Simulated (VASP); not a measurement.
# GdBi (F-43m) in VASP: single point with r2SCAN

Aim: the single point of GdBi with r2SCAN.

Everything below comes from runs of VASP 6.6.1. Logs are shortened: lines on timing, memory, paths and dates and some standing lists are left out, and cuts for length are marked.

### Step 1. The cell of the first run

Symmetry: F-43m, No. 216, cubic system. Conventional cell: a = 7.154 Å, b = 7.154 Å, c = 7.154 Å, α = 90.00°, β = 90.00°, γ = 90.00°. Gd (site symmetry -43m) has 4 Bi at 3.10 Å within 4.1 Å. Within 4.1 Å of Bi (site symmetry -43m) lie 4 Gd at 3.10 Å.

### Step 2. Single point, r2SCAN, collinear spin, ferromagnetic start (45.77 Å³/atom)

Input file POSCAR:

```
GdBi
1.0
    0.0000000000      3.5771322783      3.5771322783
    3.5771322783      0.0000000000      3.5771322783
    3.5771322783      3.5771322783      0.0000000000
Gd Bi
1 1
Direct
    0.0000000000      0.0000000000      0.0000000000
    0.2500000000      0.2500000000      0.2500000000
```

Input file INCAR.step1:

```
PREC = Accurate
ENCUT = 800
ISMEAR = 0
SIGMA = 0.05
LREAL = F
LASPH = T
NELM = 200
ISPIN = 2
MAGMOM = 7.76 0
LMAXMIX = 6
NBANDS = 28
GGA = PE
ALGO = Normal
EDIFF = 1E-5
LWAVE = T
LCHARG = F
GGA_COMPAT = F
```

Input file INCAR.step2:

```
PREC = Accurate
ENCUT = 800
EDIFF = 1E-6
ISMEAR = 0
SIGMA = 0.05
LREAL = F
LASPH = T
NELM = 200
ALGO = Normal
ISIF = 2
LWAVE = F
LCHARG = T
ISPIN = 2
MAGMOM = 7.76 0
LORBIT = 11
LMAXMIX = 6
METAGGA = R2SCAN
LMIXTAU = T
LELF = T
LVHAR = T
NBANDS = 28
ISTART = 1
GGA_COMPAT = F
```

Input file KPOINTS:

```
regular mesh
0
Gamma
  8 8 8
```

Potentials or basis: VASP PAW PBE potentials, release 64 (Gd, Bi_d).

Command:

```console
$ cat potpaw_PBE.64/Gd/POTCAR potpaw_PBE.64/Bi_d/POTCAR > POTCAR
$ cp INCAR.step1 INCAR
$ mpirun -np 1 vasp_std > vasp.out
$ cp INCAR.step2 INCAR
$ mpirun -np 1 vasp_std > vasp.out
```

OUTCAR:

```text
PREC = Accurate
   ENCUT = 800
   EDIFF = 1E-6
   ISMEAR = 0
   LREAL = F
   LASPH = T
   NELM = 200
   ISIF = 2
   ISPIN = 2
   LORBIT = 11
   METAGGA = R2SCAN
   ISTART = 1

 ion  position               nearest neighbor table
   1  0.000  0.000  0.000-   2 3.10   2 3.10   2 3.10   2 3.10
   2  0.250  0.250  0.250-   1 3.10   1 3.10   1 3.10   1 3.10

  LATTYP: Found a face centered cubic cell.
 ALAT       =     7.1542645566

  Lattice vectors:

 A1 = (   0.0000000000,   3.5771322783,   3.5771322783)
 A2 = (   3.5771322783,   0.0000000000,   3.5771322783)
 A3 = (   3.5771322783,   3.5771322783,   0.0000000000)

Analysis of symmetry for initial positions (statically):
=====================================================================
 Subroutine PRICEL returns:
 Original cell was already a primitive cell.

 Routine SETGRP: Setting up the symmetry group for a
 face centered cubic supercell.

 Subroutine GETGRP returns: Found 24 space group operations
 (whereof 24 operations were pure point group operations)
 out of a pool of 48 trial point group operations.

The static configuration has the point symmetry T_d .

Analysis of symmetry for dynamics (positions and initial velocities):
=====================================================================
 Subroutine PRICEL returns:
 Original cell was already a primitive cell.

 Routine SETGRP: Setting up the symmetry group for a
 face centered cubic supercell.

 Subroutine GETGRP returns: Found 24 space group operations
 (whereof 24 operations were pure point group operations)
 out of a pool of 48 trial point group operations.

The dynamic configuration has the point symmetry T_d .

Analysis of structural, dynamic, and magnetic symmetry:
=====================================================================
 Subroutine PRICEL returns:
 Original cell was already a primitive cell.

 Routine SETGRP: Setting up the symmetry group for a
 face centered cubic supercell.

 Subroutine GETGRP returns: Found 24 space group operations
 (whereof 24 operations were pure point group operations)
 out of a pool of 48 trial point group operations.

The overall configuration has the point symmetry T_d .

 Subroutine INISYM returns: Found 24 space group operations
 (whereof 24 operations are pure point group operations),
 and found     1 'primitive' translations

----------------------------------------------------------------------------------------

                                     Primitive cell

  volume of cell :      91.5451

  direct lattice vectors                    reciprocal lattice vectors
     0.000000000  3.577132278  3.577132278    -0.139776771  0.139776771  0.139776771
     3.577132278  0.000000000  3.577132278     0.139776771 -0.139776771  0.139776771
     3.577132278  3.577132278  0.000000000     0.139776771  0.139776771 -0.139776771

  length of vectors
     5.058828982  5.058828982  5.058828982     0.242100469  0.242100469  0.242100469

  position of ions in fractional coordinates (direct lattice)
     0.000000000  0.000000000  0.000000000
     0.250000000  0.250000000  0.250000000

  ion indices of the primitive-cell ions
   primitive index   ion index
                 1           1
                 2           2

----------------------------------------------------------------------------------------

 KPOINTS: regular mesh

Automatic generation of k-mesh.
 Grid dimensions read from file:
 generate k-points for:    8    8    8

 Generating k-lattice:

  Cartesian coordinates                     Fractional coordinates (reciprocal lattice)
    -0.017472096  0.017472096  0.017472096     0.125000000  0.000000000  0.000000000
     0.017472096 -0.017472096  0.017472096     0.000000000  0.125000000  0.000000000
     0.017472096  0.017472096 -0.017472096     0.000000000  0.000000000  0.125000000

  Length of vectors
     0.030262559  0.030262559  0.030262559

  Shift w.r.t. Gamma in fractional coordinates (k-lattice)
     0.000000000  0.000000000  0.000000000

 Subroutine IBZKPT returns following result:
 ===========================================

 Found     29 irreducible k-points:

 Following reciprocal coordinates:
            Coordinates               Weight
  0.000000  0.000000  0.000000      1.000000
  0.125000  0.000000  0.000000      8.000000
  0.250000  0.000000  0.000000      8.000000
  0.375000  0.000000  0.000000      8.000000
  0.500000  0.000000  0.000000      4.000000
  0.125000  0.125000  0.000000      6.000000
[... 16 lines left out ...]
  0.500000  0.250000  0.125000     48.000000
 -0.375000  0.250000  0.125000     24.000000
 [... further k-points ...]
   k-points           NKPTS =     29   k-points in BZ     NKDIM =     29   number of bands    NBANDS=     28
   number of dos      NEDOS =    301   number of ions     NIONS =      2
   total plane-waves  NPLWV = 110592
   dimension x,y,z NGX =    48 NGY =   48 NGZ =   48
   dimension x,y,z NGXF=    96 NGYF=   96 NGZF=   96
   ions per type =               1   1
   NGX,Y,Z   is equivalent  to a cutoff of  15.77, 15.77, 15.77 a.u.
   NGXF,Y,Z  is equivalent  to a cutoff of  31.55, 31.55, 31.55 a.u.
 SYSTEM =  unknown system
   PREC   = accura    normal or accurate (medium, high low for compatibility)
   ISTART =      1    job   : 0-new  1-cont  2-samecut
   ICHARG =      0    charge: 1-file 2-atom 10-const
   ISPIN  =      2    spin polarized calculation?
   LNONCOLLINEAR =      F non collinear calculations
   LSORBIT =      F    spin-orbit coupling
   LASPH  =      T    aspherical Exc in radial PAW
   ENCUT  =  800.0 eV  58.80 Ry    7.67 a.u.  11.67 11.67 11.67*2*pi/ulx,y,z
   NELM   =    200;   NELMIN=  2; NELMDL=  0     # of ELM steps
   EDIFF  = 0.1E-05   stopping-criterion for ELM
   LREAL  =      F    real-space projection
   EDIFFG = 0.1E-04   stopping-criterion for IOM
   NSW    =      0    number of steps for IOM
   IBRION =     -1    ionic relax: 0-MD 1-quasi-New 2-CG
   NFREE  =      0    steps in history (QN), initial steepest desc. (CG)
   ISIF   =      2    stress and relaxation
   ISYM   =      2    0-nonsym 1-usesym 2-fastsym
   POTIM  = 0.5000    time-step for ionic-motion
   TEBEG  =    0.0;   TEEND  =   0.0 temperature during run
   PSTRESS=    0.0 pullay stress
   NELECT =      33.0000    total number of electrons
   NUPDOWN=      -1.0000    fix difference up-down
   EMIN   =  10.00;   EMAX   =-10.00  energy-range for DOS
   EFERMI =   0.00;   METHOD = LEGACY
   ISMEAR =     0;   SIGMA  =   0.05  broadening in eV -4-tet -1-fermi 0-gaus
   EFERMI_NEDOS =   21; number of points for ismear=-14 and -15
   IALGO  =     38    algorithm
   IMIX   =      4    mixing-type and parameters
     AMIX     =   0.40;   BMIX     =  1.00
     AMIX_MAG =   1.60;   BMIX_MAG =  1.00
  volume/ion in A,a.u.               =      45.77       308.89
  Fermi-wavevector in a.u.,A,eV,Ry     =   1.165112  2.201743 18.469730  1.357487
  Thomas-Fermi vector in A             =   2.301642
   LORBIT       =     11    0 simple, 1 ext, 2 COOP (PROOUT), +10 PAW based schemes
   METAGGA = R2SCAN    functional components
   LHFCALC =     F    Hartree Fock is set to
   AEXX    =    0.0000 exact exchange contribution
   IVDW    =     0    specifies the selected vdW correction
   LEPSILON=     F    determine dielectric tensor
   LRPA    =     F    only Hartree local field effects (RPA)
 spin polarized calculation
 Gauss-broadening in eV      SIGMA  =   0.05
  energy-cutoff  :      800.00
  volume of cell :       91.55
 maximum number of plane-waves:      4737
   NGX = 23   NGY = 23   NGZ = 23

 number of electron      33.0000002 magnetization       6.9999999

 Free energy of the ion-electron system (eV)
  ---------------------------------------------------
  ext. energy  EPLUGINS =         0.00000000
  ---------------------------------------------------
  free energy    TOTEN  =      -100.68121513 eV

  energy without entropy =     -100.68121513  energy(sigma->0) =     -100.68121513

 E-fermi :   1.8389     XC(G=0):  -8.6510

 val. band max:        1.5515913899   @ k =   0.5000   0.5000   0.0000
 cond. band min:       2.9462900418   @ k =  -0.3750   0.5000   0.1250
 fundamental gap:      1.3946986519
 Fermi energy:         1.8389429073

 spin component 1

 k-point     1 :       0.0000    0.0000    0.0000
  band No.  band energies     occupation
      1     -45.4552      1.00000
      2     -22.1182      1.00000
      3     -22.1182      1.00000
      4     -22.1182      1.00000
      5     -19.6957      1.00000
      6     -19.6957      1.00000
[... 20 lines left out ...]
     27       9.0201      0.00000
     28       9.0201      0.00000
[... 683 lines left out ...]
 k-point    24 :      -0.3750    0.2500    0.1250
  band No.  band energies     occupation
      1     -45.4547      1.00000
      2     -22.1152      1.00000
      3     -22.1121      1.00000
      4     -22.1097      1.00000
      5     -19.7270      1.00000
      6     -19.7075      1.00000
[... 20 lines left out ...]
     27       9.5853      0.00000
     28       9.8372      0.00000

 [... further k-points ...]

 spin component 2

 k-point     1 :       0.0000    0.0000    0.0000
  band No.  band energies     occupation
      1     -41.6756      1.00000
      2     -19.9917      1.00000
      3     -19.9917      1.00000
      4     -19.9917      1.00000
      5     -19.7166      1.00000
      6     -19.7166      1.00000
[... 20 lines left out ...]
     27       9.6845      0.00000
     28       9.6845      0.00000
[... 683 lines left out ...]
 k-point    24 :      -0.3750    0.2500    0.1250
  band No.  band energies     occupation
      1     -41.6746      1.00000
      2     -19.9382      1.00000
      3     -19.9290      1.00000
      4     -19.7651      1.00000
      5     -19.7198      1.00000
      6     -19.7182      1.00000
[... 20 lines left out ...]
     27      10.2732      0.00000
     28      10.3947      0.00000

 [... further k-points ...]

------------------------ aborting loop because EDIFF is reached ----------------------------------------

  FORCE on cell =-STRESS in cart. coord.  units (eV):
  Direction    XX          YY          ZZ          XY          YZ          ZX
  --------------------------------------------------------------------------------------
  -------------------------------------------------------------------------------------
  Total       -0.3838745     -0.3838745     -0.3838745      0.0000000      0.0000000      0.0000000
  in kB       -6.7183850     -6.7183850     -6.7183850      0.0000000      0.0000000      0.0000000
  external PRESSURE =      -6.7183850 kB  Pullay stress =       0.0000000 kB

 VOLUME and BASIS-vectors are now :
 -----------------------------------------------------------------------------
  energy-cutoff  :      800.00
  volume of cell :       91.55
      direct lattice vectors                 reciprocal lattice vectors
     0.000000000  3.577132278  3.577132278    -0.139776771  0.139776771  0.139776771
     3.577132278  0.000000000  3.577132278     0.139776771 -0.139776771  0.139776771
     3.577132278  3.577132278  0.000000000     0.139776771  0.139776771 -0.139776771

 POSITION                                       TOTAL-FORCE (eV/Angst)
 -----------------------------------------------------------------------------------
      0.00000      0.00000      0.00000         0.000000      0.000000      0.000000
      1.78857      1.78857      1.78857        -0.000000     -0.000000     -0.000000
 -----------------------------------------------------------------------------------
    total drift:                               -0.000000     -0.000000     -0.000000

  FREE ENERGIE OF THE ION-ELECTRON SYSTEM (eV)
  ---------------------------------------------------
  free  energy   TOTEN  =      -100.6812151282 eV

  energy  without entropy=     -100.6812151282  energy(sigma->0) =     -100.68121513

 total charge

# of ion       s       p       d       f       tot
--------------------------------------------------
    1        2.047   5.624   0.480   6.978  15.130
    2        1.386   1.815   9.853   0.000  13.054
--------------------------------------------------
tot          3.434   7.439  10.333   6.978  28.184

 magnetization (x)

# of ion       s       p       d       f       tot
--------------------------------------------------
    1       -0.003  -0.138   0.090   6.866   6.815
    2       -0.007  -0.066   0.002   0.000  -0.071
--------------------------------------------------
tot         -0.011  -0.204   0.092   6.866   6.743
```

Run time: 54 min. Hardware: 1 thread of Intel Xeon 8259CL, shared host; peak memory 0.63 GiB.

What came out:

| Item | Value |
| --- | --- |
| Free energy | -100.6812 eV |
| Pressure | -0.7 GPa |
| Band gap on the k mesh | 1.39 eV |
| Net moment | 7.00 μB per cell |
| Site moments | Gd +6.82; Bi -0.07 μB |
| Valence electrons inside the program's atomic spheres | Gd 15.13; Bi 13.05 |

Caveat: the PAW data sets were made with another functional, which shifts forces and pressure a little; spin-orbit coupling is left out, which moves the levels of the heavy elements; semilocal functionals describe open f shells poorly, which spoils levels, moments and volumes.
